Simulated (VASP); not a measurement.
Method: PBE GGA, VASP's PBE PAW potentials (set 64) (plane waves; VASP).

VASP ran on this input.

File KPOINTS:
```
Automatic mesh
0
G
 9 9 9
0 0 0
```

INCAR:
```
SYSTEM = Cu3Au
PREC = Accurate
ENCUT = 500
EDIFF = 1E-6
NELM = 100
ALGO = Normal
LREAL = .FALSE.
LASPH = .TRUE.
ISMEAR = 1
SIGMA = 0.1
GGA = PE
LMAXMIX = 6
LWAVE = .FALSE.
LCHARG = .FALSE.
IBRION = 2
ISIF = 3
NSW = 40
EDIFFG = -0.02
PSTRESS = 300
```

POSCAR:
```
Cu3Au
1
    3.6030773997    -0.0000000000     0.0000000000
    0.0000000000     3.6030773997    -0.0000000000
   -0.0000000000    -0.0000000000     3.6030773997
Cu Au
3 1
Direct
  0.0000000000   0.5000000000   0.5000000000
  0.5000000000   0.0000000000   0.5000000000
  0.5000000000   0.5000000000   0.0000000000
  0.0000000000   0.0000000000   0.0000000000
```

POTCAR, in this order: Cu Au (PBE.64 set). Program: vasp_std.

Output

File OSZICAR:
```
       N       E                     dE             d eps       ncg     rms          rms(c)
DAV:   1     0.356389586901E+03    0.35639E+03   -0.20170E+04  1932   0.275E+03
DAV:   2     0.169964078386E+02   -0.33939E+03   -0.32977E+03  1822   0.448E+02
DAV:   3    -0.157381574634E+02   -0.32735E+02   -0.31085E+02  2138   0.180E+02
DAV:   4    -0.167289210670E+02   -0.99076E+00   -0.98623E+00  2474   0.359E+01
DAV:   5    -0.167401902202E+02   -0.11269E-01   -0.11267E-01  2694   0.324E+00    0.184E+01
DAV:   6    -0.148841250594E+02    0.18561E+01   -0.22874E+01  1986   0.112E+02    0.704E+00
DAV:   7    -0.140827290452E+02    0.80140E+00   -0.61945E+00  2206   0.814E+01    0.641E+00
DAV:   8    -0.140304254470E+02    0.52304E-01   -0.42556E-01  2726   0.107E+01    0.377E+00
DAV:   9    -0.140197297942E+02    0.10696E-01   -0.28228E-01  2798   0.134E+01    0.184E+00
DAV:  10    -0.139986896236E+02    0.21040E-01   -0.11042E-01  2870   0.893E+00    0.166E-01
DAV:  11    -0.139993664752E+02   -0.67685E-03   -0.88070E-03  2412   0.101E+00    0.201E-01
DAV:  12    -0.139992082012E+02    0.15827E-03   -0.50757E-04  2786   0.327E-01    0.326E-02
DAV:  13    -0.139992021607E+02    0.60405E-05   -0.99472E-05  2590   0.103E-01    0.114E-02
DAV:  14    -0.139992016182E+02    0.54249E-06   -0.41503E-06  1388   0.258E-02
   1 F= -.52406671E+01 E0= -.52409848E+01  d E =-.524067E+01
       N       E                     dE             d eps       ncg     rms          rms(c)
DAV:   1    -0.140330355534E+02   -0.33833E-01   -0.12106E-01  2004   0.664E+00    0.677E-01
DAV:   2    -0.140279493176E+02    0.50862E-02   -0.52751E-02  1940   0.577E+00    0.259E-01
DAV:   3    -0.140261059060E+02    0.18434E-02   -0.11146E-02  2054   0.316E+00    0.139E-01
DAV:   4    -0.140259713402E+02    0.13457E-03   -0.54725E-04  2770   0.388E-01    0.103E-01
DAV:   5    -0.140259035075E+02    0.67833E-04   -0.16885E-04  2886   0.316E-01    0.225E-02
DAV:   6    -0.140258930861E+02    0.10421E-04   -0.24401E-05  2322   0.567E-02    0.139E-02
DAV:   7    -0.140258922442E+02    0.84186E-06   -0.86942E-06  2458   0.576E-02
   2 F= -.52404323E+01 E0= -.52407750E+01  d E =0.234818E-03
       N       E                     dE             d eps       ncg     rms          rms(c)
DAV:   1    -0.140093907203E+02    0.16502E-01   -0.74517E-02  1998   0.521E+00    0.536E-01
DAV:   2    -0.140062835790E+02    0.31071E-02   -0.33127E-02  1944   0.456E+00    0.208E-01
DAV:   3    -0.140051009675E+02    0.11826E-02   -0.70598E-03  2054   0.254E+00    0.108E-01
DAV:   4    -0.140050265398E+02    0.74428E-04   -0.35571E-04  2754   0.300E-01    0.816E-02
DAV:   5    -0.140049875791E+02    0.38961E-04   -0.10246E-04  2876   0.246E-01    0.180E-02
DAV:   6    -0.140049820714E+02    0.55077E-05   -0.14632E-05  2318   0.415E-02    0.114E-02
DAV:   7    -0.140049807479E+02    0.13236E-05   -0.51179E-06  2116   0.483E-02    0.140E-03
DAV:   8    -0.140049804611E+02    0.28675E-06   -0.80343E-07  1034   0.123E-02
   3 F= -.52406827E+01 E0= -.52410067E+01  d E =-.155730E-04
```

### OUTCAR
```
------------------------ aborting loop because EDIFF is reached ----------------------------------------
  FORCE on cell =-STRESS in cart. coord.  units (eV):
  Direction    XX          YY          ZZ          XY          YZ          ZX
  --------------------------------------------------------------------------------------
  Total        8.7883352      8.7883352      8.7883352     -0.0000000      0.0000000     -0.0000000
  in kB      300.8227952    300.8227952    300.8227952     -0.0000000      0.0000000     -0.0000000
  external PRESSURE =       0.8227952 kB  Pullay stress =     300.0000000 kB
  volume of cell :       46.81
      direct lattice vectors                 reciprocal lattice vectors
     3.603867523  0.000000000  0.000000000     0.277479678  0.000000000  0.000000000
    -0.000000000  3.603867523  0.000000000     0.000000000  0.277479678  0.000000000
    -0.000000000 -0.000000000  3.603867523     0.000000000 -0.000000000  0.277479678
  FREE ENERGIE OF THE ION-ELECTRON SYSTEM (eV)
  ---------------------------------------------------
  free  energy   TOTEN  =       -14.0049804611 eV

  energy  without entropy=      -14.0059525498  energy(sigma->0) =      -14.00530449
  enthalpy is  TOTEN    =        -5.2406826518 eV   P V=        8.7642978093

 reached required accuracy - stopping structural energy minimisation
```
(Selected blocks of OUTCAR.)

File CONTCAR:
```
Cu3Au
   1.00000000000000
     3.6038675225492889    0.0000000000000000    0.0000000000000000
    -0.0000000000000000    3.6038675225492889    0.0000000000000000
    -0.0000000000000000   -0.0000000000000000    3.6038675225492889
  Cu              Au
     3     1
Direct
     0.0000000000000000    0.5000000000000000    0.5000000000000000
     0.5000000000000000    0.0000000000000000    0.5000000000000000
     0.5000000000000000    0.5000000000000000    0.0000000000000000
     0.0000000000000000    0.0000000000000000    0.0000000000000000
```

The compound is Cu3Au in the L1_2 structure. This run relaxes it under an external pressure of 30 GPa. Symmetry was kept, so distortions that lower it aren't found.
